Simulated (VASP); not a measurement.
Level of theory: TPSS meta-GGA, VASP's PBE PAW potentials (set 64) (plane waves; VASP).

VASP ran on this input.

**INCAR**
```
SYSTEM  =  Sr atom
PREC  =  Normal; ENCUT  =  520; LREAL  =  .FALSE.
LASPH  =  .TRUE.; ISYM  =  0
EDIFF  =  1E-6; NELM  =  200; ALGO  =  All
LMAXMIX  =  4; LMIXTAU  =  .TRUE.
ISMEAR  =  0; SIGMA  =  0.01
METAGGA  =  TPSS
ISPIN  =  2; MAGMOM  =  0; NUPDOWN  =  0
LWAVE  =  .FALSE.; LCHARG  =  .FALSE.; LORBIT  =  10
```

File POSCAR:
```
Sr atom
1
   12.0000000000     0.0000000000     0.0000000000
    0.0000000000    12.5000000000     0.0000000000
    0.0000000000     0.0000000000    13.0000000000
Sr
1
Direct
  0.0000000000   0.0000000000   0.0000000000
```

**KPOINTS**
```
K-points
0
Gamma
  1 1 1
0 0 0
```

POTCAR, in this order: Sr_sv (PBE.64 set). Program: vasp_gam. Read from the step before: WAVECAR.

What VASP printed:

**OSZICAR**
```
       N       E                     dE             d eps       ncg     rms           ort
SDA:   1    -0.853082547903E+01   -0.85308E+01    0.00000E+00     9   0.492E-01   0.000E+00
CGA:   2    -0.854640508199E+01   -0.15580E-01   -0.14609E-01     9   0.116E-01   0.694E-02
CGA:   3    -0.854994179574E+01   -0.35367E-02   -0.33744E-02     9   0.454E-02   0.212E-02
SDA:   4    -0.855308169708E+01   -0.31399E-02   -0.38243E-02     9   0.514E-01  -0.700E-02
 trl   5    -0.855070699858E+01    0.23747E-02   -0.12782E-02     9   0.514E-01  -0.866E-02
CGA:   6    -0.855112787523E+01    0.19538E-02   -0.12782E-02     9   0.167E-02  -0.327E-02
CGA:   7    -0.855149720214E+01   -0.36933E-03   -0.36951E-03     9   0.165E-02  -0.127E-04
CGA:   8    -0.855198733306E+01   -0.49013E-03   -0.50315E-03     9   0.431E-03  -0.640E-04
CGA:   9    -0.855207796392E+01   -0.90631E-04   -0.92146E-04     9   0.211E-03  -0.380E-04
SDA:  10    -0.855209128409E+01   -0.13320E-04   -0.32643E-04     9   0.135E-03   0.956E-04
SDA:  11    -0.855213488271E+01   -0.43599E-04   -0.18650E-03     9   0.198E-03  -0.835E-04
SDA:  12    -0.855237274613E+01   -0.23786E-03   -0.17602E-03     9   0.362E-02  -0.612E-04
 trl  13    -0.855212137359E+01    0.25137E-03   -0.88436E-04     9   0.362E-02  -0.612E-03
CGA:  14    -0.855216823389E+01    0.20451E-03   -0.88436E-04     9   0.504E-04  -0.132E-03
CGA:  15    -0.855217944992E+01   -0.11216E-04   -0.12667E-04     9   0.226E-04  -0.662E-05
SDA:  16    -0.855226825878E+01   -0.88809E-04   -0.15472E-03     9   0.250E-03   0.298E-04
SDA:  17    -0.855273584050E+01   -0.46758E-03   -0.43309E-03     9   0.623E-02   0.107E-02
 trl  18    -0.855211842910E+01    0.61741E-03   -0.92146E-04     9   0.623E-02  -0.876E-03
CGA:  19    -0.855215845114E+01    0.57739E-03   -0.92146E-04     9   0.819E-04  -0.322E-03
SDA:  20    -0.855217586823E+01   -0.17417E-04   -0.20779E-04     9   0.263E-04  -0.223E-04
SDA:  21    -0.855218150133E+01   -0.56331E-05   -0.71635E-05     9   0.744E-04   0.869E-05
CGA:  22    -0.855218417680E+01   -0.26755E-05   -0.27092E-05     9   0.593E-05   0.700E-07
 trl  23    -0.855216952279E+01    0.14654E-04   -0.21983E-03     9   0.594E-05   0.894E-05
SDA:  24    -0.855218441109E+01   -0.23429E-06   -0.21983E-03     9   0.587E-05   0.549E-05
 trl  25    -0.855218417198E+01    0.23911E-06   -0.73653E-06     9   0.587E-05   0.454E-05
   1 F= -.85521842E+01 E0= -.85521842E+01  d E =-.349192E-40  mag=     0.0000
```

### OUTCAR
```
------------------------ aborting loop because EDIFF is reached ----------------------------------------
  FORCE on cell =-STRESS in cart. coord.  units (eV):
  Direction    XX          YY          ZZ          XY          YZ          ZX
  --------------------------------------------------------------------------------------
  Total       -0.0302329     -0.0170454     -0.0100392      0.0000071      0.0000412      0.0000149
  in kB       -0.0248402     -0.0140050     -0.0082485      0.0000058      0.0000339      0.0000123
  external PRESSURE =      -0.0156979 kB  Pullay stress =       0.0000000 kB
  volume of cell :     1950.00
      direct lattice vectors                 reciprocal lattice vectors
    12.000000000  0.000000000  0.000000000     0.083333333  0.000000000  0.000000000
     0.000000000 12.500000000  0.000000000     0.000000000  0.080000000  0.000000000
     0.000000000  0.000000000 13.000000000     0.000000000  0.000000000  0.076923077
 POSITION                                       TOTAL-FORCE (eV/Angst)
 -----------------------------------------------------------------------------------
      0.00000      0.00000      0.00000        -0.000049      0.000050     -0.000018
 -----------------------------------------------------------------------------------
    total drift:                               -0.000049      0.000050     -0.000018
  FREE ENERGIE OF THE ION-ELECTRON SYSTEM (eV)
  ---------------------------------------------------
  free  energy   TOTEN  =        -8.5521841720 eV

  energy  without entropy=       -8.5521841720  energy(sigma->0) =       -8.55218417

 total charge

# of ion       s       p       d       tot
------------------------------------------
    1        2.141   5.692   0.000   7.833

 magnetization (x)

# of ion       s       p       d       tot
------------------------------------------
    1        0.000   0.000  -0.000   0.000
```
(Selected blocks of OUTCAR.)

File OUTCAR:
```
 val. band max:       -3.3577855965   @ k =   0.0000   0.0000   0.0000

 cond. band min:      -1.0929833388   @ k =   0.0000   0.0000   0.0000


 Fermi energy:        -3.2629921778

 spin component 1

 k-point     1 :       0.0000    0.0000    0.0000
  band No.  band energies     occupation
      1     -41.3410      1.00000
      2     -23.0236      1.00000
      3     -23.0235      1.00000
      4     -23.0233      1.00000
      5      -3.3578      1.00000
      6      -1.0930      0.00000
      7      -1.0809      0.00000
      8      -1.0382      0.00000
      9      -1.0702      0.00000

 Fermi energy:        -3.2629921778

 spin component 2

 k-point     1 :       0.0000    0.0000    0.0000
  band No.  band energies     occupation
      1     -41.3410      1.00000
      2     -23.0236      1.00000
      3     -23.0235      1.00000
      4     -23.0233      1.00000
      5      -3.3578      1.00000
      6      -1.0913      0.00000
      7      -1.0686      0.00000
      8      -1.0348      0.00000
      9      -1.0688      0.00000
```

The atom is in its closed-shell 5s² singlet ground state. The empty levels are only roughly converged: they differ slightly between the two spins, though the atom has no moment.

The cell is a free atom in a box.
